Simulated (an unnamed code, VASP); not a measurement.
# Cross-check of TePb between VASP and the unnamed code

Aim: how closely do two programs agree when they are given the same cell, functional and k mesh? The cell is taken from a series of runs on this material, whose earlier steps may have relaxed, scaled, displaced or heated it; both programs get it as it stands.

Main program and level: unnamed code; plane waves, with VASP 6.6.1 beside it; HSE06.

## Step 1: Starting point

The structure is cubic, space group Fm-3m (No. 225). Conventional cell: a = 6.528 Å, b = 6.528 Å, c = 6.528 Å, α = 90.00°, β = 90.00°, γ = 90.00°. Nearest to Pb lie 6 Te at 3.26 Å. Nearest to Te lie 6 Pb at 3.26 Å. Farther neighbours and most contacts between anions are not listed.

## Step 2: unnamed code: single point, HSE06

The unnamed code runs on its PAW soft_1 files.

A single point takes one fixed geometry, so differences don't come from the geometry; what else differs is listed under the comparison.

input.yaml

```yaml
crystal:
  lattice:
    - [0.0, 3.264152603, 3.264152603]
    - [3.264152603, 0.0, 3.264152603]
    - [3.264152603, 3.264152603, 0.0]
  atoms:
    - { symbol: Pb, position: [0.0, 0.0, 0.0] }
    - { symbol: Te, position: [0.5, 0.5, 0.5] }
kpoints:
  mp_grid: { grid: [5, 5, 5] }
scf:
  occupations: { method: fermi_dirac, width: 0.02 }
hamiltonian:
  xc: hse06
  pseudopotentials: { kind: paw, paw: { folder: soft_1 } }
basis:
  ecutwfc: 600
output:
  forces: true
  stress: true
```

On the command line:

```bash
$ dft run input.yaml --threads 8 --pin off --max-ram 18432MiB --backend cpu --events-out ev --progress --plain --runs-dir out
```

Numbers of over 12 decimals in the logs are rounded to 6 here.

Log:

```text
Warning: output.stress: scf.convergence.dr2_threshold = 1e-7 eV (the SCF's general default) is looser than the 2e-10 eV advised for a printed stress (1e-10 eV for each atom of the cell: 2). What an SCF threshold leaves in a stress goes as its square root, and in the free energy as the threshold itself, and one threshold admits the most on a small cell: [figures from the program's tests cut] Set scf.convergence.dr2_threshold to 2e-10 eV or tighter. The threshold is an SCF's pass mark: one that does not reach it within its budget of iterations ends unconverged, or closes short of it on a stop that the run arms, and scf.convergence.dr2_threshold's page says what that costs each kind of run
Warning: output.stress: scf.exx.energy_threshold = 1e-6 eV is looser than the 2e-8 eV advised for a stress under a hybrid functional (1e-8 eV for each atom of the cell: 2). Every SCF of the exchange loop can meet its threshold on dr2 while the loop round them stops early: no threshold on dr2 bounds what that leaves in the stress. Set scf.exx.energy_threshold to 2e-8 eV or tighter. The threshold is the loop's pass mark: a loop that does not reach it within its budget of cycles ends unconverged, and scf.exx.energy_threshold's page has the law
Engine: dft, aarch64-unknown-linux-gnu
Pseudopotentials: kind: paw
Pseudopotential: Pb, paw, valence charge 14, recommended cutoff 420 eV (normal), soft_1/Pb.paw
Pseudopotential: Te, paw, valence charge 16, recommended cutoff 420 eV (normal), soft_1/Te.paw
Functional definition: HSE06
  parameter a = 0.25
  parameter omega = 0.11/bohr
  exchange = pbe_x - a*pbe_x_sr(omega) + a*exact_x_sr(omega)
  correlation = pbe_c
Crystal: 2 atoms, lattice volume = 69.557 Å³
Basis set: ecut = 600 eV, 2277 PW (Γ), exchange–correlation on 80×80×80 points (8 copies of the dense FFT grid, shifted against one another)
Bands: 19, of which v1, the nominal top of the filled ones, is band 15 counted from 1 (14 counted from 0)
Symmetry: 48 space group operations
Space group: Fm-3m (ITA 225), of the structure as read, at distance tolerance 4.1e-5 Å
k-points: 10 of 125
Non-local potential: Pb, projectors of the file, l = 0: 2, l = 1: 2, l = 2: 2, l = 3: 1
Non-local potential: Te, projectors of the file, l = 0: 2, l = 1: 2, l = 2: 2, l = 3: 1
PAW form: soft (Blöchl's): semilocal exchange-correlation on the pseudo side does not see the compensation charge
PAW frozen core: Pb, regenerated for the run's functional, and the local potential with it (the file was generated under x = pbe(κ = 0.804, μ = 0.219515), c = pbe(β = 0.066725))
PAW frozen core: Te, regenerated for the run's functional, and the local potential with it (the file was generated under x = pbe(κ = 0.804, μ = 0.219515), c = pbe(β = 0.066725))
PAW one-centre angular grid: Pb, 590 points (default); XC on 64 Gauss nodes
PAW one-centre angular grid: Te, 590 points (default); XC on 64 Gauss nodes
Initial density: superposition of atomic densities (chi_scale 0.1, normalization cell, long waves kept (reshape's long-wave potential 0.00 eV rms))
Initial wavefunctions: pseudopotential atomic-orbital guess
Functional: x = pbe(κ = 0.804, μ = 0.219515), c = pbe(β = 0.066725), warm-up for x = pbe(κ = 0.804, μ = 0.219515) + 0.25 (exact − pbe) at short range (hse, ω = 0.207870 Å⁻¹), c = pbe(β = 0.066725); HSE06 as pw.x's `hse` composes it (authors' and Libxc's form: `xc: wpbeh`)
SCF iter   1: F=—  HF=-18890.083352 eV  |F-HF|=—  |Δ(HF+E_count)|=         —  Δρ=2.57e-2  dr2=1.32e0  ethr=1.00e-1  ⟨swp⟩=7.4  Hψ=532  notcnv=0
preconditioner: auto → none  [insulator: Δε(μ)=1.526 eV  Ē_g=14.217 eV  σ=0.020 eV  W_gap=1.00  n_scr=14 (ndim 8)  ℏωp=19.9 eV  f_vac=0.000  D(μ)=0.00/eV (n_scr^D=0)]
iter 2 solved again at ethr=3.50e-4 eV; its pass at ethr=4.41e-3 eV (dr2=1.05e-1 eV) is discarded
SCF iter   2: F=—  HF=-18889.738451 eV  |F-HF|=—  |Δ(HF+E_count)|=   3.45e-1  Δρ=9.28e-3  dr2=1.05e-1  ethr=3.50e-4  ⟨swp⟩=2.5  Hψ=916  notcnv=0  defer=1
SCF iter   3: F=—  HF=-18889.700513 eV  |F-HF|=—  |Δ(HF+E_count)|=   3.79e-2  Δρ=3.60e-3  dr2=7.13e-3  ethr=3.48e-4  ⟨swp⟩=4.0  Hψ=480  notcnv=0
SCF iter   4: F=—  HF=-18889.701567 eV  |F-HF|=—  |Δ(HF+E_count)|=   1.05e-3  Δρ=6.19e-4  dr2=1.73e-4  ethr=2.38e-5  ⟨swp⟩=3.7  Hψ=524  notcnv=0  defer=2
SCF iter   5: F=-18889.701543 eV  HF=-18889.701572 eV  |F-HF|=2.92e-5  |Δ(HF+E_count)|=   4.91e-6  Δρ=2.13e-4  dr2=3.38e-5  ethr=5.78e-7  ⟨swp⟩=4.0  Hψ=508  notcnv=0  defer=1
SCF 1 stopped early in 5 iterations: F = -18889.701543 eV  dr2 = 3.38e-5
  greatest PAW one-centre occupation: 0.998 electrons in one spin orbital (limit 2), on the Te atom at site 1 (counted from 0), in its partial waves of l = 2
Initial density: handed on by an earlier stage of this run
Initial wavefunctions: those handed on with the density
Functional: x = pbe(κ = 0.804, μ = 0.219515) + 0.25 (exact − pbe) at short range (hse, ω = 0.207870 Å⁻¹), c = pbe(β = 0.066725); HSE06 as pw.x's `hse` composes it (authors' and Libxc's form: `xc: wpbeh`)
Exchange kernel: α = 0.2500, screened, ω = 0.2079 Å⁻¹, Wigner–Seitz truncation, v(0) = 1046.4145 eV·Å³, q-mesh 5×5×5, nearest image of the exchange supercell L = 23.08 Å, pair-density grid 20×20×20, without the augmentation charges, whose exchange is taken in its separable form by FFT convolution over the k-point mesh (sized by the pseudopotential files, 32×32×32 at the most), smooth part of the exact exchange by density-matrix convolution
Frozen-core exchange: fock
SCF iter   1: F=—  HF=-18897.676462 eV  |F-HF|=—  |Δ(HF+E_count)|=         —  Δρ=5.12e-3  dr2=1.64e-2  ethr=1.13e-6  ⟨swp⟩=7.9  Hψ=909  notcnv=0
preconditioner: auto → none  [insulator: Δε(μ)=1.638 eV  Ē_g=16.403 eV  σ=0.020 eV  W_gap=1.00  n_scr=14 (ndim 8)  ℏωp=19.9 eV  f_vac=0.016  D(μ)=0.00/eV (n_scr^D=0)]
SCF iter   2: F=—  HF=-18897.670976 eV  |F-HF|=—  |Δ(HF+E_count)|=   5.49e-3  Δρ=1.17e-3  dr2=1.38e-3  ethr=1.13e-6  ⟨swp⟩=4.1  Hψ=620  notcnv=0
SCF iter   3: F=—  HF=-18897.676502 eV  |F-HF|=—  |Δ(HF+E_count)|=   5.53e-3  Δρ=9.10e-4  dr2=4.99e-4  ethr=1.13e-6  ⟨swp⟩=4.0  Hψ=561  notcnv=0
SCF iter   4: F=—  HF=-18897.676363 eV  |F-HF|=—  |Δ(HF+E_count)|=   1.38e-4  Δρ=1.62e-4  dr2=2.98e-5  ethr=1.13e-6  ⟨swp⟩=3.0  Hψ=397  notcnv=0
SCF iter   5: F=—  HF=-18897.676452 eV  |F-HF|=—  |Δ(HF+E_count)|=   8.87e-5  Δρ=8.43e-5  dr2=7.05e-6  ethr=4.42e-8  ⟨swp⟩=4.0  Hψ=486  notcnv=0
SCF iter   6: F=-18897.676451 eV  HF=-18897.676451 eV  |F-HF|=4.06e-8  |Δ(HF+E_count)|=   1.50e-6  Δρ=1.56e-5  dr2=1.54e-6  ethr=1.88e-8  ⟨swp⟩=3.0  Hψ=370  notcnv=0
SCF 2 stopped early in 6 iterations: F = -18897.676451 eV  dr2 = 1.54e-6
hybrid outer 1: dexx = +6.146e-3 eV, tail = 1.73e-5 eV
Exchange kernel: α = 0.2500, screened, ω = 0.2079 Å⁻¹, Wigner–Seitz truncation, v(0) = 1046.4145 eV·Å³, q-mesh 5×5×5, nearest image of the exchange supercell L = 23.08 Å, pair-density grid 20×20×20, without the augmentation charges, whose exchange is taken in its separable form by FFT convolution over the k-point mesh (sized by the pseudopotential files, 32×32×32 at the most), smooth part of the exact exchange by density-matrix convolution
Frozen-core exchange: fock
SCF iter   1: F=—  HF=-18897.676172 eV  |F-HF|=—  |Δ(HF+E_count)|=         —  Δρ=3.45e-5  dr2=6.66e-7  ethr=2.88e-7  ⟨swp⟩=4.5  Hψ=451  notcnv=0
preconditioner: auto → none  [insulator: Δε(μ)=1.646 eV  Ē_g=16.387 eV  σ=0.020 eV  W_gap=1.00  n_scr=14 (ndim 8)  ℏωp=19.9 eV  f_vac=0.016  D(μ)=0.00/eV (n_scr^D=0)]
SCF iter   2: F=—  HF=-18897.676172 eV  |F-HF|=—  |Δ(HF+E_count)|=   1.98e-7  Δρ=1.16e-5  dr2=8.63e-8  ethr=2.07e-9  ⟨swp⟩=4.7  Hψ=519  notcnv=0
SCF iter   3: F=—  HF=-18897.676172 eV  |F-HF|=—  |Δ(HF+E_count)|=   2.75e-7  Δρ=1.09e-5  dr2=9.71e-8  ethr=1.49e-10  ⟨swp⟩=4.5  Hψ=645  notcnv=0
SCF iter   4: F=—  HF=-18897.676172 eV  |F-HF|=—  |Δ(HF+E_count)|=   3.96e-8  Δρ=4.71e-6  dr2=1.89e-8  ethr=1.49e-10  ⟨swp⟩=4.3  Hψ=502  notcnv=0
SCF iter   5: F=-18897.676172 eV  HF=-18897.676172 eV  |F-HF|=3.17e-10  |Δ(HF+E_count)|=   7.49e-9  Δρ=6.44e-7  dr2=1.07e-9  ethr=4.98e-11  ⟨swp⟩=3.1  Hψ=447  notcnv=0
SCF 3 converged in 5 iterations: F = -18897.676172 eV  dr2 = 1.07e-9
  Residual-converged pass: ⟨swp⟩=3.5  Hψ=399  notcnv=0  max |occ|·‖R‖ = 2.4e-6 eV (tolerance 2.4e-6 eV)  dr2=1.01e-9  dr2_onsite=8.74e-11  max |Δocc| = 0.0e0
hybrid outer 2: dexx = +2.179e-7 eV, tail = 7.05e-9 eV, Δε = 2.85e-3 eV (about 8.05e-5 eV left of the loop's levels)
hybrid SCF converged: 2 outer / 11 inner (+5 warm-up), last move |dexx| = 2.18e-7 eV, tail = 7.05e-9 eV
Stability not checked: this state was not tested for a lower state beside it, because the functional holds exact exchange (a hybrid, or Hartree-Fock), whose exchange loop this test does not read (fock_operator; see scf.lower_state_search)
Free energy (F): -18897.676172 eV
Frozen-core exchange: fock
Harris-Foulkes:  -18897.676172 eV  (|F-HF|=3.17e-10)
Internal energy: -18897.676172 eV  (E = F + TS)
E sigma→0 (E₀):  -18897.676172 eV
Fermi energy:    8.693791 eV
--- Per-component energies (eV) ---
  E_band       = -381.850980
  E_kinetic    = 462.779498
  E_local      = -2760.068378  (includes V_loc(G=0)·N_el)
  E_nonlocal   = 370.170876
  E_hartree    = 1254.251318
  E_xc         = -262.683099
  E_vxc        = -191.942624  (∫ρ·V_xc dr)
  E_exx        = -76.434843  (= α·E_x^exact, valence–valence)
  E_paw        = -15061.898318  (= ΣΔE_a)
  E_vpaw       = -618.421901  (= ΣTr[D̂ρ^β])
  E_aug_tail   = -0.000001  (compensation charges beyond the density's cutoff)
  E_ewald      = -2823.943284
  E_core_change = 0.150060  (= ΣΔE_core)
  E_smearing   = -0.000000  (= −TS)
  E_closure    = -0.000002  (closes the sum)
  Σ components = -18897.676172   (vs F -18897.676172, Δ=3.64e-12)
--- Forces (eV/Å), atoms counted from 1 ---
  atom   1  Pb    -0.00000000    -0.00000000    -0.00000000
  atom   2  Te     0.00000000    -0.00000000     0.00000000
  max |Σ_I F_I| component: 2.17e-30 eV/Å
--- Stress (GPa, compression-positive) ---
       -0.178052      -0.000000      -0.000000
        0.000000      -0.178052      -0.000000
       -0.000000       0.000000      -0.178052
  P = ⅓ Tr σ = -0.1781 GPa (-1.781 kbar)
--- Band table (eV; the first three rows and the last of 10) ---
  k-point 0: bands = [... 11 lower, 2.0500, 6.5778, 6.5778, 6.5778, 12.7421, 12.7421]
  k-point 1: bands = [... 11 lower, 0.9559, 6.6863, 6.6863, 7.1565, 11.1271, 11.4241]
  k-point 2: bands = [... 11 lower, -0.8113, 6.9632, 6.9632, 7.8666, 9.5125, 9.9791]
  k-point 9: bands = [... 11 lower, -0.5267, 4.4021, 4.4206, 7.2865, 10.4243, 13.3388]
  guard bands above this table: 2 of the run's 19 bands. The solve was not asked for them (output.publish_guard_bands: true or output.eigenvalues: true publishes all)
```

Together with a second run for the bands (not shown), it took 4.5 min on 8 threads of Arm Neoverse V1, shared host.

In the SCF lines HF is the Harris–Foulkes energy and dr2 the Hartree energy of the density residual, in eV; the loop may stop once dr2 is under the threshold and the program's other checks hold. Hψ counts applications of the Hamiltonian.

The run ends at a pressure of -0.18 GPa.

(Part 1 of 2 ends here.)

[Lines on the potential files, build, host, timing and source positions are cut from VASP's logs without a mark.]

[Logs are printed without paths, hosts, clocks, repeated set-up lines and the standing remarks that a program may print on its own settings, such as how far it seeks lower states.]

[Hosts, paths, dates, database ids (printed as entryN), source tags and the programs' standing remarks are cut or masked in the printed files.]

[VASP runs that did not converge can be left out without a line of their own.]
